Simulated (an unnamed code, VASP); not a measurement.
# Cross-check of Mo2CCl2 (Mo2CCl2 MXene bilayer, AA) between VASP and the unnamed code

Aim: how closely do two programs agree when they are given the same cell, functional and k mesh? The cell is taken from a series of runs on this material, whose earlier steps may have relaxed, scaled, displaced or heated it; both programs get it as it stands.

Calculated with the unnamed code; plane waves, with VASP 6.6.1 beside it; PBE with D3(BJ).

### 1. Starting point

The cell holds 10 atoms: 4 Cl, 4 Mo and 2 C. Its edges and angles: a = 3.332 Å, b = 3.332 Å, c = 31.818 Å, α = 90.0°, β = 90.0°, γ = 120.0°. Vacuum lies along c.

### 2. The unnamed code: single point, PBE with D3(BJ)

The unnamed code runs on its default PAW (the set named soft_2) files.

With cell and atoms fixed, the geometry can't cause a difference; cores, projectors, grids and the points listed under the comparison can.

input.yaml reads:

```yaml
crystal:
  lattice:
    - [3.3315093845, 0.0, 0.0]
    - [-1.6657546922, 2.8851717599, 0.0]
    - [0.0, 0.0, 31.8176959176]
  atoms:
    - { symbol: Cl, position: [0.3333333333, 0.6666666667, 0.2828614625] }
    - { symbol: Mo, position: [0.6666666667, 0.3333333333, 0.3385363612] }
    - { symbol: C, position: [0.0, 0.0, 0.3677302663] }
    - { symbol: Mo, position: [0.3333333333, 0.6666666667, 0.3971363794] }
    - { symbol: Cl, position: [0.6666666667, 0.3333333333, 0.4525198021] }
    - { symbol: Cl, position: [0.3333333333, 0.6666666667, 0.5474801979] }
    - { symbol: Mo, position: [0.6666666667, 0.3333333333, 0.6028636206] }
    - { symbol: C, position: [0.0, 0.0, 0.6322697337] }
    - { symbol: Mo, position: [0.3333333333, 0.6666666667, 0.6614636388] }
    - { symbol: Cl, position: [0.6666666667, 0.3333333333, 0.7171385375] }
kpoints:
  mp_grid: { grid: [18, 18, 1] }
  band_path:
    path: [[0, 0, 0], [0.5, 0, 0], [0.33333333, 0.33333333, 0], [0, 0, 0]]
    npoints: 16
hamiltonian:
  xc: pbe
  dispersion: d3bj
scf:
  occupations: { method: fermi_dirac, width: 0.02585 }
  convergence: { dr2_threshold: 1.0e-10 }
efield:
  axis: 3
  dipole_correction: true
  ramp_position: 0.97
  ramp_width: 0.06
  amplitude: 0
output:
  dos: { projected: true, e_range: [-6, 5] }
  bader: true
  write_potential: true
  write_density: true
  volumetric_format: npy
  elf: true
```

The run is started by

```sh
$ dft run input.yaml --threads 4 --pin off --max-ram 6144MiB --backend cpu --events-out ev --progress --plain --runs-dir out
```

Numbers of over 12 decimals in the logs are rounded to 6 here.

Log:

```text
Engine: dft, x86_64-unknown-linux-gnu
Pseudopotentials: kind: paw
Pseudopotential: Cl, paw, valence charge 7, recommended cutoff 420 eV (normal), Cl.paw
Pseudopotential: Mo, paw, valence charge 14, recommended cutoff 420 eV (normal), Mo.paw
Pseudopotential: C, paw, valence charge 4, recommended cutoff 420 eV (normal), C.paw
Functional definition: PBE
  parameter kappa = 0.804
  parameter beta = 0.066725
  exchange = pbe_x(kappa = kappa, mu = beta*pi^2/3)
  correlation = pbe_c(beta = beta)
Crystal: 10 atoms, lattice volume = 305.831 Å³
Basis set: ecut = 420 eV, 6059 PW (Γ)
Bands: 56, of which v1, the nominal top of the filled ones, is band 46 counted from 1 (45 counted from 0)
Symmetry: 6 space group operations
k-points: 37 of 324 (time reversal used)
Non-local potential: Cl, projectors of the file, l = 0: 2, l = 1: 2, l = 2: 2
Non-local potential: Mo, projectors of the file, l = 0: 3, l = 1: 2, l = 2: 2, l = 3: 1
Non-local potential: C, projectors of the file, l = 0: 2, l = 1: 2, l = 2: 1
PAW form: soft (Blöchl's): semilocal exchange-correlation on the pseudo side does not see the compensation charge
PAW one-centre angular grid: Cl, 110 points (default); XC on 64 Gauss nodes
PAW one-centre angular grid: Mo, 590 points (default); XC on 64 Gauss nodes
PAW one-centre angular grid: C, 110 points (default); XC on 64 Gauss nodes
Initial density: superposition of atomic densities (neutral atoms: chi_scale 0, normalization atom), corrected by the library's trained network
Initial wavefunctions: pseudopotential atomic-orbital guess
Functional: x = pbe(κ = 0.804, μ = 0.219515), c = pbe(β = 0.066725)
SCF iter   1: F=—  HF=-24651.623419 eV  |F-HF|=—  |Δ(HF+E_count)|=         —  Δρ=1.10e-2  dr2=1.14e0  ethr=1.77e-3  p=0.000 e·Å  D=2.89e-13 V/Å  ΔV_dip=-0.00 eV  dr2_dipole=7.58e-8  V_vac-E_F(+/−)=5.78/5.78 eV  ⟨swp⟩=9.4  Hψ=10381  notcnv=0  defer=8
efield: sawtooth ramp at fractional position 0.9700 (set: `efield.ramp_position`, or a place that a band, a saddle search or an elastic batch's reference lends), width 0.0600; the density the first Hamiltonian is built on has a dipole p = 0.000 e·Å; the dipole correction subtracts the counter field D = 2.89e-13 V/Å, which shifts the + side's vacuum level by -0.00 eV against the − side's; the planar-averaged density in the ramp window peaks in size at 1.3e-5 e/Å³
preconditioner: auto → LDOS  [insulator: Δε(μ)=0.119 eV  Ē_g=7.992 eV  σ=0.026 eV  W_gap=0.80  n_scr=52 (ndim 8)  ℏωp=16.4 eV  f_vac=0.479  D(μ)=0.75/eV (n_scr^D=6)  ε∞_Penn≈5.2  β→1.0]
SCF iter   2: F=—  HF=-24652.670324 eV  |F-HF|=—  |Δ(HF+E_count)|=    1.05e0  Δρ=3.06e-2  dr2=2.10e1  ethr=1.24e-3  p=0.000 e·Å  D=2.31e-4 V/Å  ΔV_dip=-0.01 eV  dr2_dipole=2.44e-5  V_vac-E_F(+/−)=2.35/2.35 eV  ⟨swp⟩=4.0  Hψ=4092  notcnv=0  defer=77  recentre
SCF iter   3: F=—  HF=-24651.499897 eV  |F-HF|=—  |Δ(HF+E_count)|=    1.17e0  Δρ=5.16e-3  dr2=1.65e-1  ethr=1.24e-3  p=0.000 e·Å  D=7.86e-5 V/Å  ΔV_dip=-0.00 eV  dr2_dipole=5.83e-7  V_vac-E_F(+/−)=5.01/5.01 eV  ⟨swp⟩=3.9  Hψ=3904  notcnv=0  defer=85
SCF iter   4: F=—  HF=-24651.486793 eV  |F-HF|=—  |Δ(HF+E_count)|=   1.31e-2  Δρ=1.90e-3  dr2=4.68e-2  ethr=1.79e-4  p=0.000 e·Å  D=1.38e-5 V/Å  ΔV_dip=-0.00 eV  dr2_dipole=4.42e-5  V_vac-E_F(+/−)=4.55/4.55 eV  ⟨swp⟩=2.1  Hψ=3250  notcnv=0  defer=80
SCF iter   5: F=—  HF=-24651.484456 eV  |F-HF|=—  |Δ(HF+E_count)|=   2.34e-3  Δρ=3.44e-4  dr2=1.17e-3  ethr=5.09e-5  p=-0.000 e·Å  D=-3.07e-5 V/Å  ΔV_dip=0.00 eV  dr2_dipole=3.03e-5  V_vac-E_F(+/−)=4.45/4.45 eV  ⟨swp⟩=2.0  Hψ=2711  notcnv=0  defer=80
SCF iter   6: F=—  HF=-24651.484407 eV  |F-HF|=—  |Δ(HF+E_count)|=   4.82e-5  Δρ=1.33e-4  dr2=2.00e-4  ethr=1.27e-6  p=0.000 e·Å  D=4.90e-5 V/Å  ΔV_dip=-0.00 eV  dr2_dipole=3.85e-5  V_vac-E_F(+/−)=4.44/4.44 eV  ⟨swp⟩=2.2  Hψ=3093  notcnv=0  defer=80
SCF iter   7: F=—  HF=-24651.484411 eV  |F-HF|=—  |Δ(HF+E_count)|=   3.38e-6  Δρ=6.28e-5  dr2=3.41e-5  ethr=2.17e-7  p=-0.000 e·Å  D=-1.59e-5 V/Å  ΔV_dip=0.00 eV  dr2_dipole=5.80e-6  V_vac-E_F(+/−)=4.43/4.43 eV  ⟨swp⟩=1.6  Hψ=2288  notcnv=0  defer=80
SCF iter   8: F=—  HF=-24651.484406 eV  |F-HF|=—  |Δ(HF+E_count)|=   4.64e-6  Δρ=1.99e-5  dr2=1.66e-6  ethr=3.71e-8  p=0.000 e·Å  D=1.46e-6 V/Å  ΔV_dip=-0.00 eV  dr2_dipole=1.66e-8  V_vac-E_F(+/−)=4.43/4.43 eV  ⟨swp⟩=1.8  Hψ=2495  notcnv=0  defer=80
SCF iter   9: F=—  HF=-24651.484404 eV  |F-HF|=—  |Δ(HF+E_count)|=   2.39e-6  Δρ=8.41e-6  dr2=5.62e-7  ethr=1.80e-9  p=0.000 e·Å  D=1.60e-7 V/Å  ΔV_dip=-0.00 eV  dr2_dipole=2.01e-9  V_vac-E_F(+/−)=4.43/4.43 eV  ⟨swp⟩=2.0  Hψ=2995  notcnv=0  defer=80
SCF iter  10: F=—  HF=-24651.484404 eV  |F-HF|=—  |Δ(HF+E_count)|=   1.04e-7  Δρ=2.02e-6  dr2=3.16e-8  ethr=6.11e-10  p=0.000 e·Å  D=1.05e-6 V/Å  ΔV_dip=-0.00 eV  dr2_dipole=7.60e-10  V_vac-E_F(+/−)=4.43/4.43 eV  ⟨swp⟩=2.5  Hψ=3268  notcnv=0  defer=80
SCF iter  11: F=—  HF=-24651.484404 eV  |F-HF|=—  |Δ(HF+E_count)|=   5.40e-9  Δρ=5.74e-7  dr2=2.36e-9  ethr=3.43e-11  p=-0.000 e·Å  D=-2.30e-8 V/Å  ΔV_dip=0.00 eV  dr2_dipole=2.26e-10  V_vac-E_F(+/−)=4.43/4.43 eV  ⟨swp⟩=2.1  Hψ=3092  notcnv=0  defer=80
SCF iter  12: F=—  HF=-24651.484404 eV  |F-HF|=—  |Δ(HF+E_count)|=  4.00e-10  Δρ=1.99e-7  dr2=3.05e-10  ethr=2.57e-12  p=0.000 e·Å  D=1.41e-7 V/Å  ΔV_dip=-0.00 eV  dr2_dipole=7.11e-11  V_vac-E_F(+/−)=4.43/4.43 eV  ⟨swp⟩=2.2  Hψ=3231  notcnv=0  defer=80
SCF iter  13: F=-24651.484404 eV  HF=-24651.484404 eV  |F-HF|=6.18e-11  |Δ(HF+E_count)|=  9.46e-11  Δρ=6.54e-8  dr2=3.15e-11  ethr=1.00e-12  p=-0.000 e·Å  D=-8.08e-9 V/Å  ΔV_dip=0.00 eV  dr2_dipole=4.60e-12  V_vac-E_F(+/−)=4.43/4.43 eV  ⟨swp⟩=11.3  Hψ=5638  notcnv=0
SCF 1 converged in 13 iterations: F = -24651.484404 eV  dr2 = 3.15e-11
  greatest PAW one-centre occupation: 0.998 electrons in one spin orbital (limit 2), on the Mo atom at site 1 (counted from 0), in its partial waves of l = 0
NSCF: frozen V_eff on 49 k-points
efield: sawtooth ramp at fractional position 0.9700 (kept from the solve that this one continues, or follows in the run), width 0.0600; the density the first Hamiltonian is built on has a dipole p = -0.000 e·Å; the dipole correction subtracts the counter field D = -8.08e-9 V/Å, which shifts the + side's vacuum level by +0.00 eV against the − side's; the planar-averaged density in the ramp window peaks in size at 3.9e-6 e/Å³
WARN: The output density's exchange-correlation potential varies sharply where the density is thin. Do not read a vacuum level from v_tot or v_xc, or from such a field of the output density. On a cell that repeats whose density bears no net charge and no dipole along the vacuum's axis use v_es (v_loc + v_h of the components); under efield.dipole_correction with no amplitude use v_es + v_field, which holds any externa [...]
SCF converged after 13 iterations
Free energy (F): -24651.484404 eV
Harris-Foulkes:  -24651.484404 eV  (|F-HF|=6.18e-11)
Internal energy: -24651.477652 eV  (E = F + TS)
E sigma→0 (E₀):  -24651.481028 eV
Entropy (-TS):   -0.006751 eV (-0.675 meV/atom)
Fermi energy:    4.553221 eV
Dipole field:    D = -0.000002 V/Å  (p = -0.000004 e·Å, saw-weighted, corrected)
Work function:   Φ+ = 4.4307 eV   Φ− = 4.4306 eV
Levels:          The Fermi level and band energies are counted from a zero that moves with the ramp; work functions are not
--- Per-component energies (eV) ---
  E_band       = -1337.937800
  E_kinetic    = 2595.595051
  E_local      = -116697.968801  (includes V_loc(G=0)·N_el)
  E_nonlocal   = 741.964419
  E_hartree    = 57062.268308
  E_xc         = -1260.285901
  E_vxc        = -1525.851159  (∫ρ·V_xc dr)
  E_paw        = -15640.638730  (= ΣΔE_a)
  E_vpaw       = -576.214450  (= ΣTr[D̂ρ^β])
  E_aug_tail   = 0.000524  (compensation charges beyond the density's cutoff)
  E_efield     = 0.000000  (sawtooth field / dipole correction)
  E_vefield    = 0.000000  (∫n·V_field dr)
  E_ewald      = 48550.958973
  E_disp       = -3.371495  (pairwise vdW)
  E_smearing   = -0.006751  (= −TS)
  E_closure    = -0.000000  (closes the sum)
  Σ components = -24651.484404   (vs F -24651.484404, Δ=0.00e0)
--- Band table (eV; the first three rows and the last of 37) ---
  k-point 0: bands = [... 42 lower, 1.5371, 1.5371, 4.4195, 4.4281, 5.0762, 5.0762, 5.0937, 5.0937, ... 6 higher]
  k-point 1: bands = [... 42 lower, 1.7388, 1.7549, 4.3940, 4.3991, 4.9613, 4.9704, 5.0790, 5.0988, ... 6 higher]
  k-point 2: bands = [... 42 lower, 1.9904, 2.0089, 4.2984, 4.3084, 4.7514, 4.7942, 5.0862, 5.1114, ... 6 higher]
  k-point 36: bands = [... 42 lower, 2.9006, 2.9006, 2.9306, 2.9306, 5.5027, 5.5027, 5.5178, 5.5178, ... 6 higher]
--- Bader charges: 10 sites ---
  site symbol  charge [e]  shift [e]
     0     Cl     -0.5669     0.0003
     1     Mo      1.2590     0.0002
     2      C     -1.3814     0.0001
     3     Mo      1.2556     0.0002
     4     Cl     -0.5664     0.0003
     5     Cl     -0.5664     0.0003
     6     Mo      1.2556     0.0002
     7      C     -1.3813     0.0001
     8     Mo      1.2590     0.0002
     9     Cl     -0.5668     0.0003
  estimated error of the sums over rays = 8.6e-4 e
```

The job ended after 31 s (4 threads of Intel Xeon 6975P-C (Granite Rapids), shared host; peak memory 1.2 GiB).

### 3. VASP: single point, PBE with D3(BJ)

The same cell, functional, mesh and smearing now go to VASP, with its own data sets.

Lines of VASP's logs that name or quote its potential files are left out.

INCAR reads:

```
SYSTEM = Mo2CCl2
PREC = Accurate
ENCUT = 520
EDIFF = 1E-06
NELM = 120
ISMEAR = -1
SIGMA = 0.02585
LREAL = .FALSE.
ALGO = Normal
GGA = PE
IVDW = 12
NBANDS = 57
LASPH = .TRUE.
LORBIT = 11
LWAVE = .FALSE.
LCHARG = .FALSE.
ISIF = 2
LDIPOL = .TRUE.
IDIPOL = 3
DIPOL = 0.5 0.5 0.5
LVHAR = .TRUE.
GGA_COMPAT = .FALSE.
NELMDL = -8
KPAR = 2
```

POSCAR reads:

```
Mo2CCl2
1.0
    3.3315093845      0.0000000000      0.0000000000
   -1.6657546922      2.8851717599      0.0000000000
    0.0000000000      0.0000000000     31.8176959176
Cl Mo C
4 4 2
Direct
    0.3333333333      0.6666666667      0.2828614625
    0.6666666667      0.3333333333      0.4525198021
    0.3333333333      0.6666666667      0.5474801979
    0.6666666667      0.3333333333      0.7171385375
    0.6666666667      0.3333333333      0.3385363612
    0.3333333333      0.6666666667      0.3971363794
    0.6666666667      0.3333333333      0.6028636206
    0.3333333333      0.6666666667      0.6614636388
    0.0000000000      0.0000000000      0.3677302663
    0.0000000000      0.0000000000      0.6322697337
```

KPOINTS reads:

```
Automatic mesh
0
Gamma
18 18 1
0 0 0
```

Potentials, in the order of the species: Cl, Mo_sv and C (PBE family, release 64).

The run is started by

```sh
$ mpirun -np 2 vasp_std
```

Log:

```text
[banner, memory and clock lines left out]
running    2 mpi-ranks, on    1 nodes
 distrk:  each k-point on    1 cores,    2 groups
 distr:  one band on    1 cores,    1 groups

 POSCAR found type information on POSCAR ClMoC
 POSCAR found :  3 types and      10 ions
 LDA part: xc-table for (Slater+PW92), standard interpolation
 POSCAR, INCAR and KPOINTS ok, starting setup
 FFT: planning ... GRIDC
 FFT: planning ... GRID_SOFT
 FFT: planning ... GRID
 WAVECAR not read
 entering main loop
       N       E                     dE             d eps       ncg     rms          rms(c)
DAV:   1     0.891039931156E+03    0.89104E+03   -0.52613E+04  5218   0.144E+03
DAV:   2    -0.234261125751E+02   -0.91447E+03   -0.89105E+03  5242   0.384E+02
DAV:   3    -0.819824627049E+02   -0.58556E+02   -0.56991E+02  5075   0.877E+01
DAV:   4    -0.843863106440E+02   -0.24038E+01   -0.23735E+01  5521   0.165E+01
DAV:   5    -0.844589131766E+02   -0.72603E-01   -0.72450E-01  5203   0.278E+00
DAV:   6    -0.844624189501E+02   -0.35058E-02   -0.35043E-02  5852   0.564E-01
DAV:   7    -0.844625054128E+02   -0.86463E-04   -0.86442E-04  5179   0.849E-02
DAV:   8    -0.844625101792E+02   -0.47663E-05   -0.47654E-05  4884   0.168E-02    0.506E+01
DAV:   9    -0.739689505187E+02    0.10494E+02   -0.67663E+01  4864   0.303E+01    0.124E+01
DAV:  10    -0.737697659912E+02    0.19918E+00   -0.45493E+00  4927   0.921E+00    0.791E+00
DAV:  11    -0.743760399380E+02   -0.60627E+00   -0.47316E+00  5090   0.868E+00    0.703E+00
DAV:  12    -0.737725485911E+02    0.60349E+00   -0.49513E+00  5062   0.723E+00    0.291E+00
DAV:  13    -0.736778174094E+02    0.94731E-01   -0.56357E-01  4942   0.251E+00    0.778E-01
DAV:  14    -0.736770611727E+02    0.75624E-03   -0.33452E-02  5154   0.704E-01    0.518E-01
[...]
DAV:  20    -0.736771375977E+02   -0.20695E-03   -0.17934E-05  4488   0.129E-02    0.842E-03
DAV:  21    -0.736772762929E+02   -0.13870E-03   -0.17644E-05  4384   0.126E-02    0.603E-03
DAV:  22    -0.736773308477E+02   -0.54555E-04   -0.35028E-06  4012   0.709E-03    0.244E-03
DAV:  23    -0.736773695606E+02   -0.38713E-04   -0.15685E-06  3507   0.390E-03    0.175E-03
DAV:  24    -0.736773889410E+02   -0.19380E-04   -0.43409E-07  3290   0.215E-03    0.652E-04
DAV:  25    -0.736773985200E+02   -0.95791E-05   -0.23038E-07  3041   0.144E-03    0.463E-04
DAV:  26    -0.736774017788E+02   -0.32587E-05   -0.90292E-08  2953   0.841E-04    0.220E-04
DAV:  27    -0.736774023119E+02   -0.53318E-06   -0.27722E-08  2729   0.407E-04
   1 F= -.77048477E+02 E0= -.77045120E+02  d E =-.671471E-02
```

(Continued in part 2 of 2.)

[Lines on the potential files, build, host, timing and source positions are cut from VASP's logs without a mark.]

[Logs are printed without paths, hosts, clocks, repeated set-up lines and the standing remarks that a program may print on its own settings, such as how far it seeks lower states.]

[Hosts, paths, dates, database ids (printed as entryN), source tags and the programs' standing remarks are cut or masked in the printed files.]

[VASP runs that did not converge can be left out without a line of their own.]
